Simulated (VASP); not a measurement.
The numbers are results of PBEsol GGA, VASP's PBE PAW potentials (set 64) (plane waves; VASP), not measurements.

VASP input:

**INCAR**
```
SYSTEM = Sb
PREC = Accurate; ENCUT = 400; LREAL = .FALSE.
LASPH = .TRUE.
EDIFF = 1E-8; NELM = 100; ALGO = Normal
LMAXMIX = 4
ISMEAR = 0; SIGMA = 0.01
GGA = PS
IBRION = 8; NSW = 1
LWAVE = .FALSE.; LCHARG = .FALSE.
LEPSILON = .TRUE.
```

File KPOINTS:
```
Automatic mesh
0
Gamma
9 9 1
0 0 0
```

**POSCAR**
```
Sb
41.9776390
  0.1091267370   0.0000000000   0.0000000000
  0.0000000000   0.1048172653   0.0000000000
  0.0000000000   0.0000000000   0.4999999971
Sb
4
direct
  0.5391774559   0.0000000000   0.5664684166
  0.9608225441   0.5000000000   0.5664684166
  0.4608225441   0.0000000000   0.4335315834
  0.0391774559   0.5000000000   0.4335315834
```

POTCAR, in this order: Sb (PBE.64 set). Program: vasp_std.

The resulting files:

### OSZICAR
```
...
  Direction:   2
       N       E                     dE             d eps       ncg     rms          rms(c)
RMM:   1    -0.236350671952E+02   -0.23635E+02   -0.18506E+02  1308   0.810E+00
RMM:   2    -0.253638447019E+02   -0.17288E+01   -0.22376E-01  1128   0.196E+00    0.568E+00
RMM:   3    -0.248879510388E+02    0.47589E+00   -0.30228E-01  1048   0.294E+00    0.323E+00
RMM:   4    -0.253363870950E+02   -0.44844E+00   -0.46124E-01  1052   0.382E+00    0.269E-01
RMM:   5    -0.253722092344E+02   -0.35822E-01   -0.21365E-02  1150   0.895E-01    0.829E-02
RMM:   6    -0.253895295872E+02   -0.17320E-01   -0.12650E-03  1191   0.201E-01    0.508E-02
RMM:   7    -0.253920795156E+02   -0.25499E-02   -0.28182E-04  1124   0.954E-02    0.116E-02
RMM:   8    -0.253923006176E+02   -0.22110E-03   -0.19009E-05  1208   0.253E-02    0.306E-03
RMM:   9    -0.253927205228E+02   -0.41991E-03   -0.30103E-05  1134   0.115E-02    0.122E-03
RMM:  10    -0.253926975659E+02    0.22957E-04   -0.29804E-05  1248   0.327E-03    0.249E-04
RMM:  11    -0.253926273185E+02    0.70247E-04    0.54869E-06  1219   0.101E-03    0.140E-04
RMM:  12    -0.253926538402E+02   -0.26522E-04    0.11652E-05  1212   0.340E-04    0.427E-05
RMM:  13    -0.253926533415E+02    0.49863E-06   -0.31953E-06   891   0.159E-04    0.143E-05
RMM:  14    -0.253926482023E+02    0.51393E-05    0.22150E-07   885   0.155E-04    0.262E-05
RMM:  15    -0.253926486862E+02   -0.48393E-06    0.41915E-07   627   0.113E-04    0.104E-05
RMM:  16    -0.253926508308E+02   -0.21446E-05    0.11348E-07   539   0.110E-04    0.379E-06
 Linear response to external field, progress :
  Direction:   3
       N       E                     dE             d eps       ncg     rms          rms(c)
RMM:   1    -0.321333704294E+01   -0.32133E+01   -0.10917E+01  1276   0.673E+00
RMM:   2    -0.336105707328E+01   -0.14772E+00   -0.10848E-01  1112   0.165E+00    0.371E+00
RMM:   3    -0.262601215373E+00    0.30985E+01   -0.63245E+00  1372   0.650E+00    0.105E+00
RMM:   4    -0.483386321387E+00   -0.22079E+00   -0.10908E-01  1029   0.158E+00    0.596E-01
RMM:   5    -0.471410873500E+00    0.11975E-01   -0.57122E-02  1109   0.104E+00    0.153E-01
RMM:   6    -0.466638287804E+00    0.47726E-02   -0.11238E-02  1104   0.394E-01    0.184E-01
RMM:   7    -0.466414079021E+00    0.22421E-03   -0.35101E-03  1127   0.310E-01    0.545E-02
RMM:   8    -0.466451816073E+00   -0.37737E-04   -0.17224E-03  1129   0.103E-01    0.373E-02
RMM:   9    -0.466218494161E+00    0.23332E-03   -0.15499E-03  1092   0.137E-01    0.136E-02
RMM:  10    -0.466401083252E+00   -0.18259E-03   -0.40557E-04  1187   0.442E-02    0.700E-03
RMM:  11    -0.466693418572E+00   -0.29234E-03   -0.16240E-03  1106   0.517E-02    0.730E-03
RMM:  12    -0.466781713666E+00   -0.88295E-04    0.10513E-03  1227   0.234E-02    0.412E-03
RMM:  13    -0.466773033947E+00    0.86797E-05    0.17327E-03  1169   0.146E-02    0.468E-03
RMM:  14    -0.466722457259E+00    0.50577E-04   -0.27069E-04  1061   0.644E-03    0.162E-03
RMM:  15    -0.466719149254E+00    0.33080E-05   -0.43861E-05  1210   0.221E-03    0.102E-03
RMM:  16    -0.466700969194E+00    0.18180E-04    0.23921E-05  1160   0.186E-03    0.184E-04
RMM:  17    -0.466703273190E+00   -0.23040E-05   -0.49837E-06  1152   0.471E-04    0.574E-05
RMM:  18    -0.466702554393E+00    0.71880E-06   -0.63123E-06  1066   0.299E-04    0.287E-05
RMM:  19    -0.466702828257E+00   -0.27386E-06   -0.17739E-05   743   0.110E-04    0.177E-05
RMM:  20    -0.466702826898E+00    0.13596E-08   -0.48174E-06   590   0.807E-05    0.730E-06
 Linear response DOF=           3
 Linear response progress:
  Degree of freedom:   1/  3
       N       E                     dE             d eps       ncg     rms          rms(c)
RMM:   1    -0.274225003552E-01   -0.27423E-01    0.25122E-02  1226   0.133E+00
RMM:   2    -0.260227400472E-01    0.13998E-02   -0.27177E-03  1087   0.305E-01    0.474E-02
RMM:   3    -0.259839036319E-01    0.38836E-04   -0.16088E-04  1216   0.719E-02    0.266E-02
RMM:   4    -0.259433318269E-01    0.40572E-04   -0.32662E-05  1190   0.289E-02    0.809E-03
RMM:   5    -0.259404926691E-01    0.28392E-05   -0.36512E-06  1243   0.994E-03    0.327E-03
RMM:   6    -0.259434744770E-01   -0.29818E-05   -0.10426E-06  1174   0.419E-03    0.705E-04
RMM:   7    -0.259436518305E-01   -0.17735E-06   -0.38406E-08  1245   0.121E-03    0.304E-04
RMM:   8    -0.259431517522E-01    0.50008E-06    0.16385E-08  1180   0.706E-04    0.126E-04
RMM:   9    -0.259432289426E-01   -0.77190E-07   -0.39832E-09  1194   0.422E-04    0.782E-05
RMM:  10    -0.259434974664E-01   -0.26852E-06   -0.66138E-09  1206   0.420E-04    0.498E-05
RMM:  11    -0.259435646933E-01   -0.67227E-07   -0.10513E-09  1240   0.198E-04    0.240E-05
RMM:  12    -0.259435954347E-01   -0.30741E-07    0.29575E-10  1244   0.144E-04    0.124E-05
RMM:  13    -0.259435901449E-01    0.52899E-08   -0.89794E-10  1262   0.934E-05    0.778E-06
 Linear response progress:
  Degree of freedom:   2/  3
       N       E                     dE             d eps       ncg     rms          rms(c)
RMM:   1    -0.263993858702E-01   -0.26399E-01    0.26965E-02  2022   0.132E+00
RMM:   2    -0.254464457173E-01    0.95294E-03   -0.26306E-03  1812   0.300E-01    0.441E-02
RMM:   3    -0.254605462489E-01   -0.14101E-04   -0.13596E-04  1989   0.682E-02    0.254E-02
RMM:   4    -0.254636446412E-01   -0.30984E-05   -0.17907E-05  1979   0.245E-02    0.450E-03
RMM:   5    -0.254677432449E-01   -0.40986E-05   -0.18906E-06  2050   0.766E-03    0.149E-03
RMM:   6    -0.254674673257E-01    0.27592E-06   -0.13196E-07  1985   0.252E-03    0.327E-04
RMM:   7    -0.254670425717E-01    0.42475E-06   -0.30167E-08  2050   0.776E-04    0.130E-04
RMM:   8    -0.254666544804E-01    0.38809E-06   -0.75993E-09  1968   0.337E-04    0.265E-05
RMM:   9    -0.254666664549E-01   -0.11974E-07   -0.15683E-08  2084   0.115E-04    0.121E-05
RMM:  10    -0.254667017717E-01   -0.35317E-07   -0.22047E-08  1967   0.600E-05    0.318E-06
RMM:  11    -0.254666964821E-01    0.52896E-08   -0.95971E-09  2097   0.274E-05    0.154E-06
 Linear response progress:
  Degree of freedom:   3/  3
       N       E                     dE             d eps       ncg     rms          rms(c)
RMM:   1    -0.382335305129E-01   -0.38234E-01    0.28020E-02  1175   0.133E+00
RMM:   2    -0.372754139756E-01    0.95812E-03   -0.29130E-03  1118   0.306E-01    0.688E-02
RMM:   3    -0.372512156282E-01    0.24198E-04   -0.24218E-04  1171   0.832E-02    0.361E-02
RMM:   4    -0.372510159868E-01    0.19964E-06   -0.44056E-05  1197   0.335E-02    0.125E-02
RMM:   5    -0.372565396335E-01   -0.55236E-05   -0.52945E-06  1227   0.121E-02    0.418E-03
RMM:   6    -0.372547486849E-01    0.17909E-05   -0.68706E-07  1204   0.424E-03    0.116E-03
RMM:   7    -0.372548608216E-01   -0.11214E-06   -0.79309E-08  1242   0.136E-03    0.394E-04
RMM:   8    -0.372558527381E-01   -0.99192E-06   -0.30902E-08  1212   0.652E-04    0.190E-04
RMM:   9    -0.372571628238E-01   -0.13101E-05   -0.55000E-08  1182   0.674E-04    0.112E-04
RMM:  10    -0.372581312635E-01   -0.96844E-06   -0.34837E-08  1248   0.579E-04    0.806E-05
RMM:  11    -0.372584242004E-01   -0.29294E-06   -0.16062E-08  1215   0.326E-04    0.310E-05
RMM:  12    -0.372584394780E-01   -0.15278E-07    0.15183E-10  1271   0.143E-04    0.192E-05
RMM:  13    -0.372584102128E-01    0.29265E-07   -0.17837E-08  1237   0.166E-04    0.803E-06
RMM:  14    -0.372584060736E-01    0.41392E-08    0.81558E-09  1277   0.616E-05    0.614E-06
 Linear response finished
```

**OUTCAR**
```
------------------------ aborting loop because EDIFF is reached ----------------------------------------

 HEAD OF MICROSCOPIC STATIC DIELECTRIC TENSOR (INDEPENDENT PARTICLE, excluding Hartree and local field effects)
 ------------------------------------------------------
          18.488632     0.000000     0.000000
           0.000000    22.713785     0.000000
          -0.000000     0.000000     3.878753
 ------------------------------------------------------

 MACROSCOPIC STATIC DIELECTRIC TENSOR (including local field effects in DFT)
 ------------------------------------------------------
          17.323630     0.000000     0.000000
           0.000000    21.925544     0.000000
           0.000000     0.000000     1.378470
 ------------------------------------------------------

 PIEZOELECTRIC TENSOR (including local field effects)  for field in x, y, z        (e  Angst)
          XX          YY          ZZ          XY          YZ          ZX
  --------------------------------------------------------------------------------
  x     0.00000     0.00000     0.00000     0.00000     0.00000     0.00000
  y     0.00000     0.00000     0.00000     0.00000     0.00000     0.00000
  z     0.00000     0.00000     0.00000     0.00000     0.00000     0.00000

 PIEZOELECTRIC TENSOR (including local field effects)  for field in x, y, z        (C/m^2)
          XX          YY          ZZ          XY          YZ          ZX
  --------------------------------------------------------------------------------
  x     0.00000     0.00000     0.00000     0.00000     0.00000     0.00000
  y     0.00000     0.00000     0.00000     0.00000     0.00000     0.00000
  z     0.00000     0.00000     0.00000     0.00000     0.00000     0.00000

 BORN EFFECTIVE CHARGES (including local field effects) (in |e|, cummulative output)
 ---------------------------------------------------------------------------------
 ion    1
    1     0.00000     0.00000    -1.44705
    2     0.00000     0.00000     0.00000
    3    -0.01953     0.00000     0.00000
 ion    2
    1     0.00000     0.00000     1.44705
    2     0.00000     0.00000     0.00000
    3     0.01953     0.00000     0.00000
 ion    3
    1     0.00000     0.00000    -1.44705
    2     0.00000     0.00000     0.00000
    3    -0.01953     0.00000     0.00000
 ion    4
    1     0.00000     0.00000     1.44705
    2     0.00000     0.00000     0.00000
    3     0.01953     0.00000     0.00000

   1 f  =    5.281509 THz    33.184702 2PiTHz  176.172190 cm-1    21.842558 meV
             X         Y         Z           dx          dy          dz
      2.469909  0.000000 11.889503     0.052412   -0.000000    0.497245
      4.401415  2.199991 11.889503    -0.052412    0.000000    0.497245
      2.110974  0.000000  9.099316    -0.052412   -0.000000   -0.497245
      0.179467  2.199991  9.099316     0.052412    0.000000   -0.497245

   2 f  =    5.153506 THz    32.380434 2PiTHz  171.902460 cm-1    21.313179 meV
             X         Y         Z           dx          dy          dz
      2.469909  0.000000 11.889503     0.007240   -0.000000    0.499948
      4.401415  2.199991 11.889503     0.007240    0.000000   -0.499948
      2.110974  0.000000  9.099316    -0.007240   -0.000000   -0.499948
      0.179467  2.199991  9.099316    -0.007240    0.000000    0.499948

   3 f  =    4.644758 THz    29.183875 2PiTHz  154.932448 cm-1    19.209167 meV
             X         Y         Z           dx          dy          dz
      2.469909  0.000000 11.889503    -0.500000   -0.000000   -0.000056
      4.401415  2.199991 11.889503     0.500000    0.000000   -0.000056
      2.110974  0.000000  9.099316    -0.500000   -0.000000   -0.000056
      0.179467  2.199991  9.099316     0.500000    0.000000   -0.000056

   4 f  =    4.073983 THz    25.597588 2PiTHz  135.893435 cm-1    16.848631 meV
             X         Y         Z           dx          dy          dz
      2.469909  0.000000 11.889503     0.000000    0.500000   -0.000000
      4.401415  2.199991 11.889503    -0.000000   -0.500000   -0.000000
      2.110974  0.000000  9.099316    -0.000000    0.500000    0.000000
      0.179467  2.199991  9.099316     0.000000   -0.500000    0.000000

   5 f  =    4.042753 THz    25.401369 2PiTHz  134.851740 cm-1    16.719477 meV
             X         Y         Z           dx          dy          dz
      2.469909  0.000000 11.889503    -0.497245    0.000000    0.052412
      4.401415  2.199991 11.889503     0.497245   -0.000000    0.052412
      2.110974  0.000000  9.099316     0.497245    0.000000   -0.052412
      0.179467  2.199991  9.099316    -0.497245   -0.000000   -0.052412

   6 f  =    3.298575 THz    20.725558 2PiTHz  110.028617 cm-1    13.641804 meV
             X         Y         Z           dx          dy          dz
      2.469909  0.000000 11.889503    -0.000000   -0.500000    0.000000
      4.401415  2.199991 11.889503     0.000000    0.500000   -0.000000
      2.110974  0.000000  9.099316     0.000000    0.500000   -0.000000
      0.179467  2.199991  9.099316    -0.000000   -0.500000   -0.000000

   7 f  =    1.758455 THz    11.048700 2PiTHz   58.655754 cm-1     7.272383 meV
             X         Y         Z           dx          dy          dz
      2.469909  0.000000 11.889503    -0.499948    0.000000    0.007240
      4.401415  2.199991 11.889503    -0.499948    0.000000   -0.007240
      2.110974  0.000000  9.099316     0.499948   -0.000000   -0.007240
      0.179467  2.199991  9.099316     0.499948   -0.000000    0.007240

   8 f  =    1.545327 THz     9.709578 2PiTHz   51.546573 cm-1     6.390958 meV
             X         Y         Z           dx          dy          dz
      2.469909  0.000000 11.889503     0.000000    0.500000   -0.000000
      4.401415  2.199991 11.889503     0.000000    0.500000   -0.000000
      2.110974  0.000000  9.099316    -0.000000   -0.500000    0.000000
      0.179467  2.199991  9.099316     0.000000   -0.500000    0.000000

   9 f  =    0.011121 THz     0.069876 2PiTHz    0.370959 cm-1     0.045993 meV
             X         Y         Z           dx          dy          dz
      2.469909  0.000000 11.889503     0.499990    0.000000   -0.003087
      4.401415  2.199991 11.889503     0.499990    0.000000    0.003087
      2.110974  0.000000  9.099316     0.499990    0.000000   -0.003087
...
```
(Selected blocks of OUTCAR.)

### OUTCAR
```
 val. band max:       -0.9717328727   @ k =   0.0000   0.0000   0.0000

 cond. band min:      -0.6163447384   @ k =   0.0000   0.0000   0.0000


 Fermi energy:        -0.9064713613

 k-point     1 :       0.0000    0.0000    0.0000
  band No.  band energies     occupation
      1     -13.1088      2.00000
      2     -11.1369      2.00000
      3      -8.5305      2.00000
      4      -6.0167      2.00000
      5      -4.9950      2.00000
      6      -4.1939      2.00000
      7      -4.1889      2.00000
      8      -2.6843      2.00000
      9      -2.5859      2.00000
     10      -0.9717      2.00000
     11      -0.6163      0.00000
     12       0.8874      0.00000
     13       1.4957      0.00000
     14       2.1626      0.00000

 k-point     2 :       0.1111    0.0000    0.0000
  band No.  band energies     occupation
      1     -13.0332      2.00000
      2     -11.0895      2.00000
      3      -8.7455      2.00000
      4      -6.3781      2.00000
      5      -4.8710      2.00000
      6      -4.0979      2.00000
      7      -4.0026      2.00000
      8      -2.6108      2.00000
      9      -2.3139      2.00000
     10      -1.2155      2.00000
     11      -0.4622      0.00000
     12       1.1071      0.00000
     13       1.2390      0.00000
     14       1.7115      0.00000

 k-point     3 :       0.2222    0.0000    0.0000
  band No.  band energies     occupation
      1     -12.8094      2.00000
      2     -10.9922      2.00000
      3      -9.2057      2.00000
      4      -7.1322      2.00000
      5      -4.5986      2.00000
      6      -3.8298      2.00000
      7      -3.5421      2.00000
      8      -2.4175      2.00000
      9      -1.7132      2.00000
     10      -1.7107      2.00000
     11      -0.1720      0.00000
     12       0.5171      0.00000
     13       0.8380      0.00000
     14       1.5154      0.00000

 k-point     4 :       0.3333    0.0000    0.0000
  band No.  band energies     occupation
...
```

The cell holds a wide vacuum, so values per volume refer to the whole cell. The dielectric response may not be converged in the k-mesh; for small gaps it tends to come out too large. Tensors are in the Cartesian frame of the cell as typed. Unless said otherwise, spin-orbit coupling is left out, though it shifts the bands of the heavy elements here.

The cell is a hypothetical antimony sheet of the black-phosphorus type with vacuum, built from a generated structure. It isn't fully relaxed (forces reach 0.09 eV/Å), and the last of its 12 modes at Γ, cut from the list above, is imaginary (60i cm⁻¹): this symmetric sheet is not a minimum.
